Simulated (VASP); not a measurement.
Calculation: LDA (Ceperley-Alder, Perdew-Zunger), VASP's LDA PAW potentials (set 64) (plane waves; VASP). For the first row: Settings: 400 eV cut-off, 9×9×9 Γ-centred mesh, tetrahedra with Blöchl corrections, potentials Cd Se.

| system | energy (eV/atom) |
|---|---|
| CdSe (zinc blende) | -3.3800 |
| Cd (hcp) | -1.5195 |
| Se (trig) | -4.1591 |

The references are the elements' solids at the same level; no temperature or zero-point terms are added.

Q: What is the formation energy per atom of CdSe?

A: The references average (1×(-1.5195) + 1×(-4.1591))/2 = -2.8393 eV, so the formation energy is -3.3800 − (-2.8393) = -0.541 eV/atom.
